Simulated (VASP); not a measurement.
A convergence study with VASP on La$_{2}$O$_{3}$ (a-type): one setting is varied, all else stays as given below, so the limit is that of these other settings.

```yaml
crystal:
  lattice:
    - [1.97000, -3.41214, 0.00000]
    - [1.97000, 3.41214, 0.00000]
    - [0.00000, 0.00000, 6.13000]
  atoms:
    - { symbol: La, position: [0.33333, 0.66667, 0.24700] }
    - { symbol: La, position: [0.66667, 0.33333, 0.75300] }
    - { symbol: O, position: [0.00000, 0.00000, 0.00000] }
    - { symbol: O, position: [0.33333, 0.66667, 0.64700] }
    - { symbol: O, position: [0.66667, 0.33333, 0.35300] }
```

Method: PBE GGA, VASP's PBE PAW potentials (set 64) (plane waves; VASP). The tightest run used: 700 eV cut-off, 11×11×6 Monkhorst-Pack mesh, Gaussian smearing of 0.050 eV, potentials La O.

Q: The settings run are 1×1×1 mesh; 2×2×1 mesh; 3×3×2 mesh; 4×4×2 mesh; 5×5×3 mesh; 6×6×3 mesh; 7×7×4 mesh; 8×8×5 mesh; 9×9×5 mesh; 10×10×6 mesh; 11×11×6 mesh. From which on does the stress (every component) stay within 0.5 GPa of the tightest run?

A: From 3×3×2 mesh on: it is off by 0.46 there and by no more than 0.5 in any finer run, while 2×2×1 mesh is off by 8.40.
```csv
setting,E (eV/atom),pressure (GPa),largest force (eV/Å),irreducible k-points,difference judged (GPa)
1×1×1 mesh,-8.9101,-13.72,1.339,1,15.84
2×2×1 mesh,-8.3031,1.42,0.408,2,8.40
3×3×2 mesh,-8.3694,0.25,0.061,4,0.46
4×4×2 mesh,-8.3684,0.58,0.075,10,0.23
5×5×3 mesh,-8.3677,0.59,0.070,12,0.09
6×6×3 mesh,-8.3678,0.59,0.070,33,0.09
7×7×4 mesh,-8.3678,0.59,0.069,24,0.09
8×8×5 mesh,-8.3678,0.58,0.069,92,0.08
9×9×5 mesh,-8.3678,0.60,0.069,50,0.09
10×10×6 mesh,-8.3678,0.63,0.069,165,0.07
11×11×6 mesh,-8.3678,0.65,0.070,78,0.00
```

The compound is La2O3 in the a-type structure. The cell was not relaxed at this level.
